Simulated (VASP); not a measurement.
Calculation: PBE GGA, VASP's PBE PAW potentials (set 64) (plane waves; VASP).

VASP ran on this input.

**KPOINTS**
```
kpoints
0
G
  6 6 6
```

### POSCAR
```
Mg2Si
1
    0.0000000000     3.2385000000     3.2385000000
    3.2385000000     0.0000000000     3.2385000000
    3.2385000000     3.2385000000     0.0000000000
Mg Si
2 1
Direct
  0.2500000000   0.2500000000   0.2500000000
  0.7500000000   0.7500000000   0.7500000000
  0.0000000000   0.0000000000   0.0000000000
```

INCAR:
```
ALGO = Normal
EDIFF = 1E-8
ENCUT = 400
GGA = PE
ISIF = 2
ISMEAR = 0
LASPH = .TRUE.
LCHARG = .FALSE.
LREAL = .FALSE.
LWAVE = .FALSE.
NELM = 100
PREC = Accurate
SIGMA = 0.05
SYSTEM = Mg2Si
```

POTCAR, in this order: Mg Si (PBE.64 set). Program: vasp_std.

Problem. What does the run give for the energy per atom (σ→0), pressure, band gap (on the k-mesh)?

Solution. 
| Item | Result |
|---|---|
| energy per atom (σ→0) | -2.955 eV/atom |
| band gap (on the k-mesh) | 0.27 eV |
| pressure | -2.70 GPa |

**OSZICAR**
```
...
DAV:  10    -0.886355468629E+01   -0.95472E-04   -0.22904E-04   288   0.854E-02    0.601E-02
DAV:  11    -0.886354817810E+01    0.65082E-05   -0.10388E-05   304   0.169E-02    0.335E-02
DAV:  12    -0.886354623792E+01    0.19402E-05   -0.17688E-05   272   0.195E-02    0.571E-03
DAV:  13    -0.886354632900E+01   -0.91080E-07   -0.56474E-07   304   0.485E-03    0.418E-03
DAV:  14    -0.886354638816E+01   -0.59156E-07   -0.84652E-08   328   0.148E-03    0.205E-04
DAV:  15    -0.886354640275E+01   -0.14592E-07   -0.95293E-09   272   0.473E-04    0.414E-04
DAV:  16    -0.886354640265E+01    0.93905E-10   -0.46727E-10   152   0.166E-04
   1 F= -.88635464E+01 E0= -.88635461E+01  d E =-.609763E-06
```

The compound is Mg2Si in the antifluorite structure. The cell was not relaxed at this level. The run is one of a series of settings (EDIFF = 1E-8 against the base run), some of them coarse on purpose.
